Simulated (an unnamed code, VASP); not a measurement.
**Si: VASP beside the unnamed code**

One calculation is typed for both programs; each brings its own data sets and cutoff. How far apart do they land? The start cell is built, not measured: As first built, before any earlier steps moved the atoms (in the runner's words): ordered cell of the SiGe line on the Si structure. The cell is taken from a series of runs on this material, whose earlier steps may have relaxed, scaled, displaced or heated it; both programs get it as it stands.

Program: the unnamed code. Level of theory: plane waves, with VASP 6.6.1 beside it; single point at LDA. Results are calculated unless marked as measured.

### Step 1. The starting structure

Symmetry: Fd-3m, No. 227, cubic system. Conventional cell: a = 5.376 Å, b = 5.376 Å, c = 5.376 Å, α = 90.00°, β = 90.00°, γ = 90.00°. Nearest to Si lie 4 Si at 2.33 Å. As first built, before any earlier steps moved the atoms (in the runner's words): ordered cell of the SiGe line on the Si structure.

### Step 2. VASP: single point, LDA

A single point gives forces, pressure and levels at one fixed geometry, so differences don't come from the geometry; what else differs is listed under the comparison.

Lines of VASP's logs that name or quote its potential files are left out.

Input file INCAR:

```
SYSTEM = Si
PREC = Accurate
ENCUT = 400
EDIFF = 1E-06
NELM = 100
ISMEAR = 0
SIGMA = 0.03
LREAL = .FALSE.
ALGO = Normal
GGA = PW92
NBANDS = 24
LORBIT = 11
LWAVE = .FALSE.
LCHARG = .FALSE.
KPAR = 2
ISIF = 2
```

Input file POSCAR:

```
Si
1.0
    5.3761031400      0.0000000000      0.0000000000
    0.0000000000      5.3761031400      0.0000000000
    0.0000000000      0.0000000000      5.3761031400
Si
8
Direct
    0.5000000000      0.0000000000      0.5000000000
    0.2500000000      0.2500000000      0.2500000000
    0.5000000000      0.5000000000      0.0000000000
    0.2500000000      0.7500000000      0.7500000000
    0.0000000000      0.0000000000      0.0000000000
    0.7500000000      0.2500000000      0.7500000000
    0.0000000000      0.5000000000      0.5000000000
    0.7500000000      0.7500000000      0.2500000000
```

Input file KPOINTS:

```
Automatic mesh
0
Gamma
4 4 4
0 0 0
```

PAW data sets: Si (LDA family, release 64).

Started as:

```sh
$ mpirun -np 2 vasp_std
```

Numbers of over 12 decimals in the logs are rounded to 6 here.

What it wrote:

```text
[banner, memory and clock lines left out]
running    2 mpi-ranks, on    1 nodes
 distrk:  each k-point on    1 cores,    2 groups
 distr:  one band on    1 cores,    1 groups

 POSCAR found type information on POSCAR Si
 POSCAR found :  1 types and       8 ions
|                                                                             |
|               ----> ADVICE to this user running VASP <----                  |
|                                                                             |
|     You enforced a specific xc type in the INCAR file but a different       |
|     [... a line on the potential file left out ...]
|     I HOPE YOU KNOW WHAT YOU ARE DOING!                                     |
|                                                                             |

 LDA part: xc-table for (Slater(with rela. corr.)+PW92), standard interpolation
 POSCAR, INCAR and KPOINTS ok, starting setup
 FFT: planning ... GRIDC
 FFT: planning ... GRID_SOFT
 FFT: planning ... GRID
 WAVECAR not read
 entering main loop
       N       E                     dE             d eps       ncg     rms          rms(c)
DAV:   1     0.508283460922E+02    0.50828E+02   -0.10212E+04   480   0.877E+02
DAV:   2    -0.447826898439E+02   -0.95611E+02   -0.89260E+02   664   0.140E+02
DAV:   3    -0.486964369659E+02   -0.39137E+01   -0.38839E+01   624   0.276E+01
DAV:   4    -0.487563570155E+02   -0.59920E-01   -0.59840E-01   616   0.451E+00
DAV:   5    -0.487577412087E+02   -0.13842E-02   -0.13838E-02   632   0.593E-01    0.104E+01
DAV:   6    -0.479731058426E+02    0.78464E+00   -0.40770E-01   544   0.248E+00    0.628E+00
DAV:   7    -0.476232628712E+02    0.34984E+00   -0.78014E-01   528   0.346E+00    0.487E-01
DAV:   8    -0.476236568132E+02   -0.39394E-03   -0.50918E-02   576   0.105E+00    0.125E-01
DAV:   9    -0.476233770025E+02    0.27981E-03   -0.15312E-03   576   0.182E-01    0.115E-01
DAV:  10    -0.476234400532E+02   -0.63051E-04   -0.11016E-04   616   0.534E-02    0.113E-01
DAV:  11    -0.476234362771E+02    0.37761E-05   -0.88855E-06   568   0.148E-02    0.169E-03
DAV:  12    -0.476234362901E+02   -0.12986E-07   -0.11108E-07   392   0.178E-03
   1 F= -.47623436E+02 E0= -.47623436E+02  d E =-.102515E-18
```

Hardware: 2 MPI ranks of Intel Xeon 6975P-C (Granite Rapids), shared host.

From OUTCAR (step 2):

```text
ion  position               nearest neighbor table
   1  0.500  0.000  0.500-   2 2.33   4 2.33   6 2.33   8 2.33
   2  0.250  0.250  0.250-   1 2.33   3 2.33   5 2.33   7 2.33
   3  0.500  0.500  0.000-   2 2.33   4 2.33   6 2.33   8 2.33
   4  0.250  0.750  0.750-   1 2.33   3 2.33   5 2.33   7 2.33
   5  0.000  0.000  0.000-   2 2.33   4 2.33   6 2.33   8 2.33
   6  0.750  0.250  0.750-   1 2.33   3 2.33   5 2.33   7 2.33
   7  0.000  0.500  0.500-   2 2.33   4 2.33   6 2.33   8 2.33
   8  0.750  0.750  0.250-   1 2.33   3 2.33   5 2.33   7 2.33

  LATTYP: Found a simple cubic cell.
 ALAT       =     5.3761031400

 Subroutine GETGRP returns: Found 48 space group operations
 (whereof 24 operations were pure point group operations)

The static configuration has the point symmetry T_d .
 The point group associated with its full space group is O_h .

 Found     10 irreducible k-points:

   k-points           NKPTS =     10   k-points in BZ     NKDIM =     10   number of bands    NBANDS=     24

   dimension x,y,z NGX =    36 NGY =   36 NGZ =   36
   dimension x,y,z NGXF=    72 NGYF=   72 NGZF=   72

   ENCUT  =  400.0 eV  29.40 Ry    5.42 a.u.   8.77  8.77  8.77*2*pi/ulx,y,z

   NELECT =      32.0000    total number of electrons

 k-points in reciprocal lattice and weights: Automatic mesh
   0.00000000  0.00000000  0.00000000       0.016
   0.25000000  0.00000000  0.00000000       0.094
   0.50000000  0.00000000  0.00000000       0.047
   0.25000000  0.25000000  0.00000000       0.188
   0.50000000  0.25000000  0.00000000       0.188
   0.50000000  0.50000000  0.00000000       0.047
   0.25000000  0.25000000  0.25000000       0.125
   0.50000000  0.25000000  0.25000000       0.188
   0.50000000  0.50000000  0.25000000       0.094
   0.50000000  0.50000000  0.50000000       0.016

 average (electrostatic) potential at core
       1 -84.5519       2 -84.5519       3 -84.5519       4 -84.5519       5 -84.5519
       6 -84.5519       7 -84.5519       8 -84.5519

 E-fermi :   6.2726

 k-point     1 :       0.0000    0.0000    0.0000
  band No.  band energies     occupation
    ...
     12       3.1587      2.00000
     13       3.1587      2.00000
     14       6.0911      2.00000
     15       6.0911      2.00000
     16       6.0911      2.00000
     17       6.6379      0.00000
     18       6.6379      0.00000
     19       6.6379      0.00000
     20       6.6379      0.00000
     21       6.6379      0.00000
    ...

 k-point     2 :       0.2500    0.0000    0.0000
  band No.  band energies     occupation
    ...
     12       3.4097      2.00000
     13       3.4097      2.00000
     14       4.7717      2.00000
     15       5.2539      2.00000
     16       5.2539      2.00000
     17       6.5594      0.00000
     18       7.4749      0.00000
     19       7.9513      0.00000
     20       7.9513      0.00000
     21       7.9513      0.00000
    ...

 k-point     3 :       0.5000    0.0000    0.0000
  band No.  band energies     occupation
    ...
     12       2.5712      2.00000
     13       4.1425      2.00000
     14       4.1425      2.00000
     15       4.1425      2.00000
     16       4.1425      2.00000
     17       7.1073      0.00000
     18       7.1073      0.00000
     19       9.1198      0.00000
     20       9.1198      0.00000
     21      10.2712      0.00000
    ...

  Total        1.4096819      1.4096819      1.4096819     -0.0000000     -0.0000000      0.0000000
  in kB       14.5354648     14.5354648     14.5354648     -0.0000000     -0.0000000      0.0000000
  external PRESSURE =      14.5354648 kB  Pullay stress =       0.0000000 kB

  energy-cutoff  :      400.00
  volume of cell :      155.38
      direct lattice vectors                 reciprocal lattice vectors
     5.376103140  0.000000000  0.000000000     0.186008336  0.000000000  0.000000000
     0.000000000  5.376103140  0.000000000     0.000000000  0.186008336  0.000000000
     0.000000000  0.000000000  5.376103140     0.000000000  0.000000000  0.186008336

 POSITION                                       TOTAL-FORCE (eV/Angst)
 -----------------------------------------------------------------------------------
      2.68805      0.00000      2.68805        -0.000000     -0.000000     -0.000000
      1.34403      1.34403      1.34403         0.000000      0.000000      0.000000
      2.68805      2.68805      0.00000         0.000000      0.000000     -0.000000
      1.34403      4.03208      4.03208        -0.000000      0.000000      0.000000
      0.00000      0.00000      0.00000        -0.000000     -0.000000     -0.000000
      4.03208      1.34403      4.03208         0.000000     -0.000000      0.000000
      0.00000      2.68805      2.68805         0.000000     -0.000000     -0.000000
      4.03208      4.03208      1.34403        -0.000000      0.000000      0.000000
 -----------------------------------------------------------------------------------
    total drift:                               -0.000000      0.000000      0.000000

  FREE ENERGIE OF THE ION-ELECTRON SYSTEM (eV)
  ---------------------------------------------------
  free  energy   TOTEN  =       -47.6234362901 eV

  energy  without entropy=      -47.6234362901  energy(sigma->0) =      -47.62343629

 total charge
# of ion       s       p       d       tot
------------------------------------------
    1        0.758   0.969   0.000   1.727
    2        0.758   0.969   0.000   1.727
    3        0.758   0.969   0.000   1.727
    4        0.758   0.969   0.000   1.727
    5        0.758   0.969   0.000   1.727
    6        0.758   0.969   0.000   1.727
    7        0.758   0.969   0.000   1.727
    8        0.758   0.969   0.000   1.727
--------------------------------------------------
tot          6.067   7.749   0.000  13.816

[... 3 further parts left out ...]
```

The run ends at a pressure of 1.45 GPa.

### Step 3. The unnamed code: single point, LDA

The unnamed code runs on its default PAW (the set named soft_2) files.

The same cell, functional (in two slightly different forms), mesh and smearing now go to the unnamed code, which takes its cutoff from its data sets.

Input file input.yaml:

```yaml
crystal:
  lattice:
    - [5.37610314, 0.0, 0.0]
    - [0.0, 5.37610314, 0.0]
    - [0.0, 0.0, 5.37610314]
  atoms:
    - { symbol: Si, position: [0.5, 0.0, 0.5] }
    - { symbol: Si, position: [0.25, 0.25, 0.25] }
    - { symbol: Si, position: [0.5, 0.5, 0.0] }
    - { symbol: Si, position: [0.25, 0.75, 0.75] }
    - { symbol: Si, position: [0.0, 0.0, 0.0] }
    - { symbol: Si, position: [0.75, 0.25, 0.75] }
    - { symbol: Si, position: [0.0, 0.5, 0.5] }
    - { symbol: Si, position: [0.75, 0.75, 0.25] }
hamiltonian:
  xc: lda
  pseudopotentials: { kind: paw }
kpoints:
  mp_grid: { grid: [4, 4, 4] }
scf:
  occupations: { method: gaussian, width: 0.03 }
  n_extra_bands: 6
output:
  forces: true
  stress: true
  eigenvalues: true
  write_density: true
  write_potential: true
  elf: true
  volumetric_format: npy
```

Started as:

```sh
$ dft run input.yaml --threads 4 --pin off --max-ram 9216MiB --backend cpu --events-out ev --progress --plain --runs-dir out
```

What it wrote:

```text
scf.n_extra_bands = 6 over 16 filled bands (N_el = 32.0): the run solves 22 bands
Engine: dft, x86_64-unknown-linux-gnu
Pseudopotentials: kind: paw
Pseudopotential: Si, paw, valence charge 4, recommended cutoff 420 eV (normal), Si.paw
Functional definition: SPW92
  exchange = slater_x
  correlation = pw_c
Crystal: 8 atoms, lattice volume = 155.383 Å³
Basis set: ecut = 420 eV, 2969 PW (Γ)
Bands: 22, of which v1, the nominal top of the filled ones, is band 16 counted from 1 (15 counted from 0)
Symmetry: 192 space group operations
Space group: Fd-3m (ITA 227), of the structure as read, at distance tolerance 5.4e-5 Å
k-points: 10 of 64
Non-local potential: Si, projectors of the file, l = 0: 2, l = 1: 2, l = 2: 2
PAW form: soft (Blöchl's): semilocal exchange-correlation on the pseudo side does not see the compensation charge
PAW frozen core: Si, regenerated for the run's functional, and the local potential with it (the file was generated under x = pbe(κ = 0.804, μ = 0.219515), c = pbe(β = 0.066725))
PAW one-centre angular grid: Si, 110 points (default); XC on 64 Gauss nodes
Initial density: superposition of atomic densities (neutral atoms: chi_scale 0, normalization atom), corrected by the library's trained network
Initial wavefunctions: pseudopotential atomic-orbital guess
Functional: x = slater, c = lda
SCF iter   1: F=—  HF=-4869.157100 eV  |F-HF|=—  |Δ(HF+E_count)|=         —  Δρ=4.09e-3  dr2=1.57e-2  ethr=1.77e-3  ⟨swp⟩=7.7  Hψ=1288  notcnv=0
preconditioner: auto → Resta (q_TF=auto, 2.097 Å⁻¹)  ε∞=5.8  [insulator: Δε(μ)=0.481 eV  Ē_g=7.653 eV  σ=0.030 eV  W_gap=1.00  n_scr=26 (ndim 8)  ℏωp=16.9 eV  f_vac=0.000  D(μ)=0.00/eV (n_scr^D=0)  ε∞_Penn≈5.8]
SCF iter   2: F=—  HF=-4869.154950 eV  |F-HF|=—  |Δ(HF+E_count)|=   2.15e-3  Δρ=2.29e-3  dr2=5.07e-3  ethr=4.90e-5  ⟨swp⟩=1.9  Hψ=362  notcnv=0
SCF iter   3: F=—  HF=-4869.153650 eV  |F-HF|=—  |Δ(HF+E_count)|=   1.30e-3  Δρ=1.22e-4  dr2=2.17e-5  ethr=1.58e-5  ⟨swp⟩=2.0  Hψ=364  notcnv=0
SCF iter   4: F=—  HF=-4869.153651 eV  |F-HF|=—  |Δ(HF+E_count)|=   6.98e-7  Δρ=2.16e-5  dr2=7.68e-7  ethr=6.79e-8  ⟨swp⟩=2.0  Hψ=364  notcnv=0
iter 5 did not close the SCF: its close was put off for the readings that it lacked (scf_convergence_deferred on its scf_iter line)
SCF iter   5: F=-4869.153651 eV  HF=-4869.153651 eV  |F-HF|=2.97e-8  |Δ(HF+E_count)|=   2.51e-7  Δρ=7.37e-6  dr2=6.94e-8  ethr=2.40e-9  ⟨swp⟩=2.0  Hψ=350  notcnv=0
SCF iter   6: F=-4869.153651 eV  HF=-4869.153651 eV  |F-HF|=4.18e-11  |Δ(HF+E_count)|=   3.31e-8  Δρ=3.08e-7  dr2=7.77e-11  ethr=2.17e-10  ⟨swp⟩=9.1  Hψ=1488  notcnv=0
SCF 1 converged in 6 iterations: F = -4869.153651 eV  dr2 = 7.77e-11
  greatest PAW one-centre occupation: 0.642 electrons in one spin orbital (limit 2), on the Si atom at site 7 (counted from 0), in its partial waves of l = 0
SCF converged after 6 iterations
Free energy (F): -4869.153651 eV
Harris-Foulkes:  -4869.153651 eV  (|F-HF|=4.18e-11)
Internal energy: -4869.153651 eV  (E = F + TS)
E sigma→0 (E₀):  -4869.153651 eV
Fermi energy:    6.608051 eV
--- Per-component energies (eV) ---
  E_band       = 38.830172
  E_kinetic    = 327.942008
  E_local      = -220.300227  (includes V_loc(G=0)·N_el)
  E_nonlocal   = 217.873218
  E_hartree    = 58.144039
  E_xc         = -440.346256
  E_vxc        = -379.440697  (∫ρ·V_xc dr)
  E_paw        = -3889.730480  (= ΣΔE_a)
  E_vpaw       = -23.532221  (= ΣTr[D̂ρ^β])
  E_aug_tail   = 0.000045  (compensation charges beyond the density's cutoff)
  E_ewald      = -923.410642
  E_core_change = 0.674646  (= ΣΔE_core)
  E_smearing   = -0.000000  (= −TS)
  E_closure    = 0.000000  (closes the sum)
  Σ components = -4869.153651   (vs F -4869.153651, Δ=0.00e0)
--- Forces (eV/Å), atoms counted from 1 ---
  atom   1  Si    -0.00000000     0.00000000    -0.00000000
  atom   2  Si     0.00000000     0.00000000    -0.00000000
  atom   3  Si     0.00000000    -0.00000000    -0.00000000
  atom   4  Si    -0.00000000     0.00000000    -0.00000000
  atom   5  Si    -0.00000000    -0.00000000     0.00000000
  atom   6  Si     0.00000000     0.00000000     0.00000000
  atom   7  Si    -0.00000000    -0.00000000    -0.00000000
  atom   8  Si    -0.00000000    -0.00000000     0.00000000
  max |Σ_I F_I| component: 1.62e-17 eV/Å
--- Stress (GPa, compression-positive) ---
        1.458862       0.000000       0.000000
       -0.000000       1.458862      -0.000000
        0.000000       0.000000       1.458862
  P = ⅓ Tr σ = 1.4589 GPa (14.589 kbar)
--- Band table (eV; the first three rows and the last of 10) ---
  k-point 0: bands = [... 12 lower, 3.4425, 6.3750, 6.3750, 6.3750, 6.9217, 6.9217, 6.9217, 6.9217, ... 2 higher]
  k-point 1: bands = [... 12 lower, 3.6935, 5.0497, 5.5377, 5.5377, 6.8425, 7.7590, 8.2349, 8.2349, ... 2 higher]
  k-point 2: bands = [... 12 lower, 4.4263, 4.4263, 4.4263, 4.4263, 7.3901, 7.3901, 9.4032, 9.4032, ... 2 higher]
  k-point 9: bands = [... 12 lower, 5.1527, 5.1527, 5.1527, 5.1527, 7.9025, 7.9025, 7.9025, 7.9025, ... 2 higher]
```

Wall time 0.52 s (4 threads of AMD EPYC 9R45 (Zen 5), shared host); peak memory 0.48 GiB.

The column dr2 measures how far the density is from self-consistency, as an energy; F and HF (Harris–Foulkes) agree once it is small.

The run ends at a pressure of 1.46 GPa.

### Step 4. Side by side

Known differences besides the potentials themselves: the cutoff is 420 eV in the unnamed code and 400 eV in VASP; VASP's log shows a relativistic correction to its local exchange, the unnamed code's none. Total energies have different zeros and are not compared.

The two programs side by side:

| quantity | unnamed code | VASP | difference |
| --- | --- | --- | --- |
| pressure (GPa) | 1.46 | 1.45 | +0.01 |
| gap on the k mesh (eV) | 0.468 | 0.468 | -0.001 |

A gap on the mesh is an upper bound, since the band edges may lie between its points. The unnamed code's pressure holds a Pulay correction of 0.05 GPa; VASP's holds none.

### Step 5. What the set-up changes

Further runs change the set-up of one program: the unnamed code's method, potentials or start, or VASP's data sets, cutoff or form of LDA. The table gives the unnamed code less VASP for each quantity, since a change that brings one quantity closer may part another.

| run | pressure (GPa) | gap on the k mesh (eV) |
| --- | --- | --- |
| as above | 0.0053 | -7.8e-4 |
| VASP with the data sets Si_GW, a cutoff of 520 eV and GGA = CA, the Perdew-Zunger form of LDA | -0.039 | -0.0018 |

### Step 6. Outcome

```json
{
  "difference in gap on the k mesh (single point, LDA)": "-7.8e-4 eV"
}
```

In words: The difference in gap on the k mesh is -7.8e-4 eV (single point, LDA), within the 0.08 eV picked in this series as the mark of a large difference. Single point, LDA, VASP with the data sets Si_GW, a cutoff of 520 eV and GGA = CA, the Perdew-Zunger form of LDA: the difference in pressure goes from 0.0053 to -0.039 GPa; the difference in gap on the k mesh goes from -7.8e-4 to -0.0018 eV. Such differences can come from data sets, numerical settings and the points named under the comparisons, not from the functional's error against experiment.

[Lines on the potential files, build, host, timing and source positions are cut from VASP's logs without a mark.]

[Logs are printed without paths, hosts, clocks, repeated set-up lines and the standing remarks that a program may print on its own settings, such as how far it seeks lower states.]

[Hosts, paths, dates, database ids (printed as entryN), source tags and the programs' standing remarks are cut or masked in the printed files.]
